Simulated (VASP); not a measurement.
Output of a VASP run:

### OSZICAR
```
       N       E                     dE             d eps       ncg     rms          rms(c)
DAV:   1    -0.259910088407E+02   -0.25991E+02   -0.10757E+00   532   0.131E+01    0.816E+00
DAV:   2    -0.259842912285E+02    0.67176E-02   -0.33274E-02   688   0.138E+00    0.467E+00
DAV:   3    -0.259840391770E+02    0.25205E-03   -0.71617E-03   664   0.581E-01    0.271E+00
DAV:   4    -0.259828757771E+02    0.11634E-02   -0.15439E-03   688   0.309E-01    0.166E+00
DAV:   5    -0.259828326399E+02    0.43137E-04   -0.80295E-04   688   0.171E-01    0.967E-01
DAV:   6    -0.259827816682E+02    0.50972E-04   -0.10465E-04   712   0.948E-02    0.529E-01
DAV:   7    -0.259827805883E+02    0.10799E-05   -0.33736E-05   614   0.400E-02
   1 F= -.25982781E+02 E0= -.25982781E+02  d E =-.204781E-16
```

File OUTCAR:
```
------------------------ aborting loop because EDIFF is reached ----------------------------------------
  volume of cell :      180.23
      direct lattice vectors                 reciprocal lattice vectors
     3.276871048  0.000000000  0.000000000     0.305169165  0.176189520  0.000000000
    -1.638435524  2.837853245  0.000000000     0.000000000  0.352379039  0.000000000
     0.000000000  0.000000000 19.380638660     0.000000000  0.000000000  0.051597887
 POSITION                                       TOTAL-FORCE (eV/Angst)
 -----------------------------------------------------------------------------------
      1.63844      0.94595      9.69032        -0.000000      0.000000      0.000000
     -0.00000      1.89190     11.37429         0.000000     -0.000000     -0.548412
     -0.00000      1.89190      8.00635         0.000000      0.000000      0.548412
 -----------------------------------------------------------------------------------
    total drift:                                0.001133     -0.000640      0.000008
  FREE ENERGIE OF THE ION-ELECTRON SYSTEM (eV)
  ---------------------------------------------------
  free  energy   TOTEN  =       -25.9827805883 eV

  energy  without entropy=      -25.9827805883  energy(sigma->0) =      -25.98278059

  exchange ACFDT corr.  =         0.00000000  see jH, gK, PRB 81, 115126
```
(Selected blocks of OUTCAR.)

**POSCAR**
```
WSe2, 1 layers
1
    3.2768710483    -0.0000000000    -0.0000000000
   -1.6384355242     2.8378532446     0.0000000000
   -0.0000000000    -0.0000000000    19.3806386603
W Se
1 2
Direct
  0.6666670000   0.3333330000   0.5000000000
  0.3333330000   0.6666670000   0.5868891973
  0.3333330000   0.6666670000   0.4131108027
```

Question: Write an INCAR and KPOINTS that could have produced this output.

Answer: This is not unique; one that fits is the input of the run itself, HSE06 screened hybrid (exact exchange on a k-mesh reduced by 3x3x1), plane waves, VASP's PBE PAW potentials (set 64).

### INCAR
```
SYSTEM=WSe2, 1 layers
PREC=Normal; ENCUT=400; LREAL=.FALSE.
LASPH=.TRUE.; ISYM=3; SYMPREC=1E-4
EDIFF=1E-5; NELM=50; NELMIN=4
ALGO=Normal; LMAXMIX=6
ISMEAR=0; SIGMA=0.05
GGA=PE; LHFCALC=.TRUE.; AEXX=0.25
HFSCREEN=0.2; PRECFOCK=Fast
ISIF=0
LWAVE=.FALSE.; LCHARG=.FALSE.; LVHAR=.TRUE.
NKREDX=3; NKREDY=3
```

File KPOINTS:
```
K-points
0
Gamma
 12 12 1
0 0 0
```

POTCAR, in this order: W Se (PBE.64 set). Program: vasp_std. Read from the step before: WAVECAR.

Exact exchange is summed on a reduced mesh (NKRED).

The cell is a sheet with vacuum, built from WSe2 (2H layered). The cell's shape comes from a PBE relaxation.
